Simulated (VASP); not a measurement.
Level of theory: LDA (Ceperley-Alder, Perdew-Zunger), VASP's LDA PAW potentials (set 64) (plane waves; VASP).

A VASP calculation is set up with these files.

POSCAR:
```
Sn
1.0
  6.5691000748   0.0000000000   0.0000000000
  0.0000000000   4.7535675039   0.0000000000
  0.0000000000   0.0000000000   4.5082191773
Sn
4
Cart
  6.5356287034   0.0000000000   0.0000000000
  1.6757463901   0.0000000000   2.2541095886
  3.2510786660   2.3767837520   2.2541095886
  4.9602964275   2.3767837520   0.0000000000
```

File KPOINTS:
```
Automatic mesh
0
Gamma
4 5 5
0 0 0
```

### INCAR
```
! general
SYSTEM             =Sn
PREC               =Accurate
ENCUT              =500
LREAL              =.FALSE.
LASPH              =.TRUE.

! electronic loop
EDIFF              =1E-6
NELM               =100
ALGO               =Normal
LMAXMIX            =4

! smearing
ISMEAR             =0
SIGMA              =0.05

! ions
IBRION             =2
NSW                =30
ISIF               =3
EDIFFG             =-0.01

! output
LWAVE              =.FALSE.
LCHARG             =.FALSE.

! other
LATTICE_CONSTRAINTS=.FALSE. .FALSE. .TRUE.
```

POTCAR, in this order: Sn_d (LDA.64 set). Program: vasp_std.

Output of the run:

File OUTCAR:
```
 ion  position               nearest neighbor table
   1  0.995  0.000  0.000-   2 2.83   2 2.83   4 2.85   4 2.85
   2  0.255  0.000  0.500-   1 2.83   1 2.83   3 2.85   3 2.85
   3  0.495  0.500  0.500-   4 2.83   4 2.83   2 2.85   2 2.85
   4  0.755  0.500  0.000-   3 2.83   3 2.83   1 2.85   1 2.85
  LATTYP: Found a simple orthorhombic cell.
 ALAT       =     4.5082191773
 B/A-ratio  =     1.0544224486
 C/A-ratio  =     1.4571385766
 Subroutine PRICEL returns following result:
  LATTYP: Found a body centered orthorhombic cell.
 ALAT       =     4.5082191773
 B/A-ratio  =     1.0544224486
 C/A-ratio  =     1.4571385766
 Subroutine GETGRP returns: Found  8 space group operations
The static configuration has the point symmetry C_2v.
 The point group associated with its full space group is D_2h.
The dynamic configuration has the point symmetry C_2v.
 Subroutine INISYM returns: Found  8 space group operations
 Subroutine IBZKPT returns following result:
 Found     27 irreducible k-points:

 Following reciprocal coordinates:
            Coordinates               Weight
  0.000000  0.000000  0.000000      1.000000
  0.250000  0.000000  0.000000      2.000000
  0.500000  0.000000  0.000000      1.000000
  0.000000  0.200000  0.000000      2.000000
  0.250000  0.200000  0.000000      4.000000
  0.500000  0.200000  0.000000      2.000000
  0.000000  0.400000  0.000000      2.000000
  0.250000  0.400000  0.000000      4.000000
  0.500000  0.400000  0.000000      2.000000
  0.000000  0.000000  0.200000      2.000000
  0.250000  0.000000  0.200000      4.000000
  0.500000  0.000000  0.200000      2.000000
  0.000000  0.200000  0.200000      4.000000
  0.250000  0.200000  0.200000      8.000000
  0.500000  0.200000  0.200000      4.000000
  0.000000  0.400000  0.200000      4.000000
...
```

### OSZICAR
```
       N       E                     dE             d eps       ncg     rms          rms(c)
DAV:   1     0.537440042446E+03    0.53744E+03   -0.28298E+04  1782   0.239E+03
DAV:   2     0.535854838356E+02   -0.48385E+03   -0.47956E+03  1782   0.578E+02
DAV:   3    -0.150140704446E+02   -0.68600E+02   -0.67927E+02  2087   0.204E+02
DAV:   4    -0.179146090761E+02   -0.29005E+01   -0.28950E+01  1998   0.482E+01
DAV:   5    -0.180133743970E+02   -0.98765E-01   -0.98751E-01  2680   0.852E+00    0.443E+00
DAV:   6    -0.178546731362E+02    0.15870E+00   -0.90856E-02  2246   0.280E+00    0.254E+00
DAV:   7    -0.177757650079E+02    0.78908E-01   -0.14710E-01  1874   0.267E+00    0.209E-01
DAV:   8    -0.177769105092E+02   -0.11455E-02   -0.12453E-02  2177   0.106E+00    0.848E-02
DAV:   9    -0.177770833826E+02   -0.17287E-03   -0.55242E-04  2487   0.139E-01    0.320E-02
DAV:  10    -0.177770826344E+02    0.74814E-06   -0.49273E-05  2264   0.580E-02    0.830E-03
DAV:  11    -0.177770840306E+02   -0.13962E-05   -0.54456E-06  1611   0.157E-02    0.220E-03
DAV:  12    -0.177770840133E+02    0.17259E-07   -0.68808E-07  1142   0.731E-03
   1 F= -.17777084E+02 E0= -.17776422E+02  d E =-.177771E+02
```

### OUTCAR
```
------------------------ aborting loop because EDIFF is reached ----------------------------------------
  FORCE on cell =-STRESS in cart. coord.  units (eV):
  Direction    XX          YY          ZZ          XY          YZ          ZX
  --------------------------------------------------------------------------------------
  Total       -1.6111613     -2.1632462     -0.0195345      0.0000000      0.0000000      0.0000000
  in kB      -18.3366096    -24.6198816     -0.2223224      0.0000000      0.0000000      0.0000000
  external PRESSURE =     -14.3929379 kB  Pullay stress =       0.0000000 kB
  volume of cell :      140.78
      direct lattice vectors                 reciprocal lattice vectors
     6.569100075  0.000000000  0.000000000     0.152227853  0.000000000  0.000000000
     0.000000000  4.753567504  0.000000000     0.000000000  0.210368318  0.000000000
     0.000000000  0.000000000  4.508219177     0.000000000  0.000000000  0.221817077
 POSITION                                       TOTAL-FORCE (eV/Angst)
 -----------------------------------------------------------------------------------
      6.53563      0.00000      0.00000        -0.003692      0.000000      0.000000
      1.67575      0.00000      2.25411         0.003692     -0.000000      0.000000
      3.25108      2.37678      2.25411        -0.003692     -0.000000      0.000000
      4.96030      2.37678      0.00000         0.003692     -0.000000      0.000000
 -----------------------------------------------------------------------------------
    total drift:                                0.000000      0.000000      0.000000
  FREE ENERGIE OF THE ION-ELECTRON SYSTEM (eV)
  ---------------------------------------------------
  free  energy   TOTEN  =       -17.7770840133 eV

  energy  without entropy=      -17.7757599201  energy(sigma->0) =      -17.77642197

 reached required accuracy - stopping structural energy minimisation
```
(Selected blocks of OUTCAR.)

The compound is Sn in the diamond structure, grey tin, stable below 13 °C. This cell is a (110) film of it under in-plane tension, with the sides of 6.569 and 4.754 Å held fixed and only the third free to relax. The two held sides aren't in the cubic ratio of √2, so the strain differs between the two directions. The 4 × 5 × 5 mesh is coarse for a solid with almost no gap, so the stresses and the relaxed third side carry a mesh error.
